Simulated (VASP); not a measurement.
Given:

```
CELL_PARAMETERS angstrom
      4.35366     0.00000     0.00000
      0.00000     7.10949     0.00000
      0.00000     0.00000    25.28310
ATOMIC_POSITIONS crystal
  Ba 0.33333 0.50000 0.33765
  Ba 0.66667 0.00000 0.41883
  Ba 0.00000 0.50000 0.50000
  Ba 0.33333 0.00000 0.58117
  Ba 0.66667 0.50000 0.66235
```

All values below come from PBE GGA, VASP's PBE PAW potentials (set 64) (plane waves; VASP). Numerical set-up: PREC = Normal, EDIFF = 1E-5, 400 eV cut-off, 7×4×1 Γ-centred mesh, first-order Methfessel-Paxton smearing of 0.10 eV, potentials Ba_sv.

**Question.** The ions are relaxed. Predict the relaxed structure.

**Answer.** 
```
CELL_PARAMETERS angstrom
      4.35366     0.00000     0.00000
      0.00000     7.10949     0.00000
      0.00000     0.00000    25.28310
ATOMIC_POSITIONS crystal
  Ba 0.29300 0.50000 0.34182
  Ba 0.72102 0.00000 0.42120
  Ba 0.00000 0.50000 0.50000
  Ba 0.27898 0.00000 0.57880
  Ba 0.70700 0.50000 0.65818
```

**Question.** How much energy does the relaxation gain?

**Answer.** The energy (σ→0) changes by -14.5 meV/atom, in 9 ionic steps.

The cell is a thin slab with vacuum, built from Ba (bcc): (211) face.
